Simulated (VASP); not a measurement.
Method: PBEsol GGA, VASP's PBE PAW potentials (set 64) (plane waves; VASP 6.6.1).

VASP ran on this input.

INCAR:
```
SYSTEM = CoO
PREC = Accurate
ENCUT = 400
EDIFF = 1E-6
NELM = 100
ALGO = Normal
LREAL = .FALSE.
LASPH = .TRUE.
ISMEAR = -1
SIGMA = 0.1
GGA = PS
LMAXMIX = 4
LWAVE = .FALSE.
LCHARG = .FALSE.
ISIF = 2
ISPIN = 2
MAGMOM = 3.0 0.0
LORBIT = 11
```

File POSCAR:
```
CoO
1
    0.0000000000     2.1570780000     2.1570780000
    2.1570780000     0.0000000000     2.1570780000
    2.1570780000     2.1570780000     0.0000000000
Co O
1 1
Direct
  0.0000000000   0.0000000000   0.0000000000
  0.5000000000   0.5000000000   0.5000000000
```

File KPOINTS:
```
Automatic mesh
0
G
13 13 13
```

POTCAR, in this order: Co O (PBE.64 set). Program: vasp_std.

The run wrote:

### OUTCAR
```
 ion  position               nearest neighbor table
   1  0.000  0.000  0.000-   2 2.16   2 2.16   2 2.16   2 2.16   2 2.16   2 2.16
   2  0.500  0.500  0.500-   1 2.16   1 2.16   1 2.16   1 2.16   1 2.16   1 2.16
  LATTYP: Found a face centered cubic cell.
 ALAT       =     4.3141560000
 Subroutine PRICEL returns:
 Original cell was already a primitive cell.
 Subroutine GETGRP returns: Found 48 space group operations
The static configuration has the point symmetry O_h .
The dynamic configuration has the point symmetry O_h .
The overall configuration has the point symmetry O_h .
 Subroutine INISYM returns: Found 48 space group operations
 Subroutine IBZKPT returns following result:
 Found     84 irreducible k-points:

 Following reciprocal coordinates:
            Coordinates               Weight
  0.000000  0.000000  0.000000      1.000000
  0.076923  0.000000  0.000000      8.000000
  0.153846  0.000000  0.000000      8.000000
  0.230769  0.000000  0.000000      8.000000
  0.307692  0.000000  0.000000      8.000000
  0.384615  0.000000  0.000000      8.000000
  0.461538  0.000000  0.000000      8.000000
  0.076923  0.076923  0.000000      6.000000
  0.153846  0.076923  0.000000     24.000000
  0.230769  0.076923  0.000000     24.000000
  0.307692  0.076923  0.000000     24.000000
  0.384615  0.076923  0.000000     24.000000
  0.461538  0.076923  0.000000     24.000000
 -0.461538  0.076923  0.000000     24.000000
 -0.384615  0.076923  0.000000     24.000000
 -0.307692  0.076923  0.000000     24.000000
 -0.230769  0.076923  0.000000     24.000000
 -0.153846  0.076923  0.000000     24.000000
 -0.076923  0.076923  0.000000     12.000000
  0.153846  0.153846  0.000000      6.000000
  0.230769  0.153846  0.000000     24.000000
  0.307692  0.153846  0.000000     24.000000
  0.384615  0.153846  0.000000     24.000000
  0.461538  0.153846  0.000000     24.000000
 -0.461538  0.153846  0.000000     24.000000
 -0.384615  0.153846  0.000000     24.000000
 -0.307692  0.153846  0.000000     24.000000
 -0.230769  0.153846  0.000000     24.000000
 -0.153846  0.153846  0.000000     12.000000
  0.230769  0.230769  0.000000      6.000000
  0.307692  0.230769  0.000000     24.000000
  0.384615  0.230769  0.000000     24.000000
  0.461538  0.230769  0.000000     24.000000
 -0.461538  0.230769  0.000000     24.000000
 -0.384615  0.230769  0.000000     24.000000
 -0.307692  0.230769  0.000000     24.000000
 -0.230769  0.230769  0.000000     12.000000
  0.307692  0.307692  0.000000      6.000000
  0.384615  0.307692  0.000000     24.000000
  0.461538  0.307692  0.000000     24.000000
   k-points           NKPTS =     84   k-points in BZ     NKDIM =     84   number of bands    NBANDS=     13
   number of dos      NEDOS =    301   number of ions     NIONS =      2
   total plane-waves  NPLWV =   8000
   dimension x,y,z NGX =    20 NGY =   20 NGZ =   20
   dimension x,y,z NGXF=    40 NGYF=   40 NGZF=   40
   ions per type =               1   1
   PREC   = accura    normal or accurate (medium, high low for compatibility)
   ISTART =      0    job   : 0-new  1-cont  2-samecut
   ICHARG =      2    charge: 1-file 2-atom 10-const
   ISPIN  =      2    spin polarized calculation?
   LNONCOLLINEAR =      F non collinear calculations
   LSORBIT =      F    spin-orbit coupling
   INIWAV =      1    electr: 0-lowe 1-rand  2-diag
   ENCUT  =  400.0 eV  29.40 Ry    5.42 a.u.   4.97  4.97  4.97*2*pi/ulx,y,z
   NELM   =    100;   NELMIN=  2; NELMDL= -5     # of ELM steps
   EDIFF  = 0.1E-05   stopping-criterion for ELM
   LREAL  =      F    real-space projection
   NLSPLINE    = F    spline interpolate recip. space projectors
...
```

OSZICAR:
```
       N       E                     dE             d eps       ncg     rms          rms(c)
DAV:   1     0.683068155991E+02    0.68307E+02   -0.63804E+03  4530   0.112E+03
DAV:   2    -0.120963094109E+02   -0.80403E+02   -0.70572E+02  4713   0.241E+02
DAV:   3    -0.166001099546E+02   -0.45038E+01   -0.44095E+01  4888   0.658E+01
DAV:   4    -0.166556532183E+02   -0.55543E-01   -0.55509E-01  4964   0.710E+00
DAV:   5    -0.166570725688E+02   -0.14194E-02   -0.14193E-02  4997   0.116E+00    0.143E+01
DAV:   6    -0.157348564953E+02    0.92222E+00   -0.26325E+01  4738   0.867E+01    0.215E+01
DAV:   7    -0.140604222327E+02    0.16744E+01   -0.11936E+01  5033   0.711E+01    0.793E+00
DAV:   8    -0.140142336982E+02    0.46189E-01   -0.51551E-01  5454   0.109E+01    0.447E+00
DAV:   9    -0.139730674478E+02    0.41166E-01   -0.59971E-01  6328   0.157E+01    0.288E+00
DAV:  10    -0.139680655736E+02    0.50019E-02   -0.61156E-02  5938   0.486E+00    0.148E+00
DAV:  11    -0.139578485081E+02    0.10217E-01   -0.95174E-02  6321   0.600E+00    0.415E-01
DAV:  12    -0.139575111744E+02    0.33733E-03   -0.65946E-03  4560   0.946E-01    0.190E-01
DAV:  13    -0.139573360623E+02    0.17511E-03   -0.59057E-04  4761   0.230E-01    0.149E-01
DAV:  14    -0.139572382812E+02    0.97781E-04   -0.17300E-04  6530   0.202E-01    0.531E-02
DAV:  15    -0.139572326004E+02    0.56808E-05   -0.33670E-05  6529   0.123E-01    0.164E-02
DAV:  16    -0.139572325326E+02    0.67786E-07   -0.49912E-06  4109   0.303E-02
   1 F= -.13957233E+02 E0= -.13899012E+02  d E =-.116442E+00  mag=     2.9383
```

### OUTCAR
```
------------------------ aborting loop because EDIFF is reached ----------------------------------------
  FORCE on cell =-STRESS in cart. coord.  units (eV):
  Direction    XX          YY          ZZ          XY          YZ          ZX
  --------------------------------------------------------------------------------------
  Total       -2.7446867     -2.7446867     -2.7446867     -0.0000000     -0.0000000     -0.0000000
  in kB     -219.0664205   -219.0664205   -219.0664205     -0.0000000     -0.0000000     -0.0000000
  external PRESSURE =    -219.0664205 kB  Pullay stress =       0.0000000 kB
  volume of cell :       20.07
      direct lattice vectors                 reciprocal lattice vectors
     0.000000000  2.157078000  2.157078000    -0.231795049  0.231795049  0.231795049
     2.157078000  0.000000000  2.157078000     0.231795049 -0.231795049  0.231795049
     2.157078000  2.157078000  0.000000000     0.231795049  0.231795049 -0.231795049
 POSITION                                       TOTAL-FORCE (eV/Angst)
 -----------------------------------------------------------------------------------
      0.00000      0.00000      0.00000         0.000000     -0.000000      0.000000
      2.15708      2.15708      2.15708        -0.000000      0.000000     -0.000000
 -----------------------------------------------------------------------------------
    total drift:                                0.000000     -0.000000      0.000000
  FREE ENERGIE OF THE ION-ELECTRON SYSTEM (eV)
  ---------------------------------------------------
  free  energy   TOTEN  =       -13.9572325326 eV

  energy  without entropy=      -13.8407906481  energy(sigma->0) =      -13.89901159

 total charge

# of ion       s       p       d       tot
------------------------------------------
    1        0.288   0.336   7.115   7.739
    2        1.576   3.395   0.000   4.971
--------------------------------------------------
tot          1.864   3.731   7.115  12.710

 magnetization (x)

# of ion       s       p       d       tot
------------------------------------------
    1        0.019   0.017   2.537   2.573
    2        0.028   0.282   0.000   0.311
--------------------------------------------------
tot          0.047   0.299   2.537   2.883
```
(Selected blocks of OUTCAR.)

At this cut-off the stress carries a Pulay error, which pulls relaxed volumes low. With one Co atom per cell the run can only hold ferromagnetic order, whereas CoO's ground state is antiferromagnetic.

The structure is that of a CoO entry of the Crystallography Open Database with its cell scaled, so the lattice constant and the stress are not those of CoO at its measured volume. The cell was not relaxed at this level. The run is one of a series of settings (GGA = PS against the base run), some of them coarse on purpose.
